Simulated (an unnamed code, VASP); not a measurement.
**Two plane-wave programs on Mg2SO**

```xyz
4
Lattice="3.6272 0.0000 0.0000 -1.8136 3.1412 0.0000 0.0000 0.0000 6.0746" Properties=species:S:1:pos:R:3 pbc="T T T"
O     1.8136    1.0471   -0.0194
S     0.0000    2.0941    3.0081
Mg    1.8136    1.0471    4.0799
Mg    0.0000    2.0941    0.5247
```

Change from the starting cell: uniaxial_z strain +2.6%.

Alike in both runs: task single point; functional r2SCAN; k mesh 12 × 12 × 4; no spin polarisation.

```csv
,VASP,unnamed code
version,VASP 6.6.1,unnamed code
potentials or method,"VASP PAW PBE potentials, release 64 (O, S, Mg)","plane waves, PAW"
plane-wave cutoff (eV),520,500
occupations,"gaussian, width 0.01 eV",fixed
valence electrons in the cell,16,32
```

```csv
,VASP,unnamed code,unnamed code less VASP
gap on the k mesh at the Fermi level (eV),1.85,1.86,+0.017
pressure (GPa),-2.4,-2.0,+0.38
largest component of the traceless stress (GPa),1.53,1.57,+0.033
```

The two sets of potentials don't hold the same shells in valence.

Caveats: the PAW data sets were made with another functional, which shifts forces and pressure a little (VASP). A k mesh can miss the band edges.

Cost of the runs:

|  | VASP | unnamed code |
| --- | --- | --- |
| wall time | not given | 13 s |
| run on | 1 core | 4 threads |
| processor | Intel Xeon Platinum 8488C (Sapphire Rapids) | not recorded |
| launch command | `mpirun -np 1 vasp_std > vasp.out` | `dft run input.yaml --threads 4 --pin off --max-ram 3686MiB --backend cpu --events-out ev --progress --plain --runs-dir out` |

Each time is that of a single run on a shared host, so it is rough. A run may also have computed things that aren't shown. The unnamed code was a development build.
